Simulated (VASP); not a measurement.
These are PBE GGA, VASP's PBE PAW potentials (set 64) (plane waves; VASP) values and carry that method's errors.

VASP input:

**INCAR**
```
ISMEAR = -1   # Fermi-Dirac
RANDOM_SEED = 414642 0 0
LCHARG = .False.
ENCUT = 300
LWAVE = .False.
ISIF = 2
NELMIN = 4
NSW = 50   # most ionic steps
PREC = Normal
ISYM = 0
ALGO = Fast   # Davidson, then RMM-DIIS
IBRION = 0   # molecular dynamics
SMASS = 1
LREAL = Auto
MDALGO = 2
NELM = 100   # most electronic steps
SIGMA = 0.0689   # width (eV)
GGA = PE
TEBEG = 800
EDIFF = 1E-5   # SCF stop (eV)
POTIM = 2   # step
TEEND = 800
SYSTEM = Cd
```

File POSCAR:
```
Cd
1
    2.9800000000    -5.1615120000     0.0000000000
    2.9800000000     5.1615120000     0.0000000000
    0.0000000000     0.0000000000    11.2400000000
Cd
16
Direct
  0.1666660000   0.3333340000   0.1250000000
  0.1666660000   0.3333340000   0.6250000000
  0.1666660000   0.8333340000   0.1250000000
  0.1666660000   0.8333340000   0.6250000000
  0.6666660000   0.3333340000   0.1250000000
  0.6666660000   0.3333340000   0.6250000000
  0.6666660000   0.8333340000   0.1250000000
  0.6666660000   0.8333340000   0.6250000000
  0.3333340000   0.1666660000   0.3750000000
  0.3333340000   0.1666660000   0.8750000000
  0.3333340000   0.6666660000   0.3750000000
  0.3333340000   0.6666660000   0.8750000000
  0.8333340000   0.1666660000   0.3750000000
  0.8333340000   0.1666660000   0.8750000000
  0.8333340000   0.6666660000   0.3750000000
  0.8333340000   0.6666660000   0.8750000000
```

File KPOINTS:
```
Automatic mesh
0
Gamma
1 1 1
0 0 0
```

POTCAR, in this order: Cd (PBE.64 set). Program: vasp_gam.

Question: What will the output report for the number of irreducible k-points (NKPTS), largest plane-wave count, FFT grid (NGX, NGY, NGZ)?

Answer: 
- number of irreducible k-points (NKPTS): 1
- largest plane-wave count: 2047
- FFT grid (NGX, NGY, NGZ): 28 × 28 × 48

The cell is a supercell, built from Cd (hcp). Its lattice is the typed one, not relaxed at this level.
